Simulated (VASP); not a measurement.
Computed with LDA (Ceperley-Alder, Perdew-Zunger), VASP's LDA PAW potentials (set 64) (plane waves; VASP).

VASP ran on this input.

**INCAR**
```
SYSTEM = InAs
PREC = Accurate; ENCUT = 400; LREAL = .FALSE.
LASPH = .TRUE.
EDIFF = 1E-7; NELM = 100; ALGO = Normal
LMAXMIX = 4
ISMEAR = 0; SIGMA = 0.05
ISIF = 2
LWAVE = .TRUE.; LCHARG = .FALSE.; LORBIT = 11
```

### KPOINTS_OPT
```
k-points along high-symmetry lines
16
Line-mode
Reciprocal
  0.000000   0.000000   0.000000 ! GAMMA
 -0.500000  -0.500000   0.000000 ! X

 -0.500000  -0.500000   0.000000 ! X
 -0.375000  -0.375000   0.250000 ! U

 -0.375000   0.000000   0.375000 ! K
  0.000000   0.000000   0.000000 ! GAMMA

  0.000000   0.000000   0.000000 ! GAMMA
  0.000000   0.000000   0.500000 ! L

  0.000000   0.000000   0.500000 ! L
 -0.500000  -0.250000   0.250000 ! W

 -0.500000  -0.250000   0.250000 ! W
 -0.500000  -0.500000   0.000000 ! X
```

### KPOINTS
```
Automatic mesh
0
gamma
12 12 12
```

### POSCAR
```
InAs
4.1781770
  0.0000000000   0.7071068236   0.7071068236
  0.7071068236   0.0000000000   0.7071068236
  0.7071068236   0.7071068236   0.0000000000
In As
1 1
Cart
  0.0000000000   0.0000000000   0.0000000000
  0.3535534118   0.3535534118   0.3535534118
```

POTCAR, in this order: In_d As (LDA.64 set). Program: vasp_std.

What VASP printed:

### OSZICAR
```
       N       E                     dE             d eps       ncg     rms          rms(c)
DAV:   1     0.102905150859E+03    0.10291E+03   -0.74659E+03  1888   0.127E+03
DAV:   2    -0.203764898683E+01   -0.10494E+03   -0.10194E+03  1977   0.295E+02
DAV:   3    -0.914850481488E+01   -0.71109E+01   -0.70652E+01  2447   0.852E+01
DAV:   4    -0.932476619984E+01   -0.17626E+00   -0.17618E+00  2144   0.151E+01
DAV:   5    -0.933203364471E+01   -0.72674E-02   -0.72672E-02  2681   0.266E+00    0.527E+00
DAV:   6    -0.903702885219E+01    0.29500E+00   -0.45462E-01  2761   0.138E+01    0.293E+00
DAV:   7    -0.899134929416E+01    0.45680E-01   -0.15920E-01  2593   0.417E+00    0.683E-01
DAV:   8    -0.898784618145E+01    0.35031E-02   -0.14913E-02  2417   0.183E+00    0.301E-01
DAV:   9    -0.898765140538E+01    0.19478E-03   -0.10418E-03  2288   0.387E-01    0.160E-01
DAV:  10    -0.898767341262E+01   -0.22007E-04   -0.14244E-04  2965   0.216E-01    0.903E-02
DAV:  11    -0.898767877235E+01   -0.53597E-05   -0.61146E-05  2845   0.171E-01    0.880E-02
DAV:  12    -0.898767336430E+01    0.54081E-05   -0.12209E-05  2359   0.522E-02    0.109E-02
DAV:  13    -0.898767343465E+01   -0.70345E-07   -0.14359E-06  2162   0.791E-03    0.621E-03
DAV:  14    -0.898767343422E+01    0.42996E-09   -0.44360E-08  1141   0.343E-03
   1 F= -.89876734E+01 E0= -.89876490E+01  d E =-.488942E-04
       N       E                     dE             ncg
       N       E                     dE             ncg
```

### OUTCAR
```
------------------------ aborting loop because EDIFF is reached ----------------------------------------
  FORCE on cell =-STRESS in cart. coord.  units (eV):
  Direction    XX          YY          ZZ          XY          YZ          ZX
  --------------------------------------------------------------------------------------
  Total        1.3727009      1.3727009      1.3727009      0.0000000      0.0000000     -0.0000000
  in kB       42.6423306     42.6423306     42.6423306      0.0000000      0.0000000     -0.0000000
  external PRESSURE =      42.6423306 kB  Pullay stress =       0.0000000 kB
  volume of cell :       51.58
      direct lattice vectors                 reciprocal lattice vectors
     0.000000000  2.954417467  2.954417467    -0.169238100  0.169238100  0.169238100
     2.954417467  0.000000000  2.954417467     0.169238100 -0.169238100  0.169238100
     2.954417467  2.954417467  0.000000000     0.169238100  0.169238100 -0.169238100
  FREE ENERGIE OF THE ION-ELECTRON SYSTEM (eV)
  ---------------------------------------------------
  free  energy   TOTEN  =        -8.9876734342 eV

  energy  without entropy=       -8.9876245400  energy(sigma->0) =       -8.98764899

 total charge

# of ion       s       p       d       tot
------------------------------------------
    1        0.866   0.815   9.896  11.577
    2        1.224   1.615   0.027   2.865
--------------------------------------------------
tot          2.090   2.430   9.922  14.442
```
(Selected blocks of OUTCAR.)

The compound is InAs in the zinc blende structure. This cell is one point of a volume scan, at 0.94 of the reference volume.
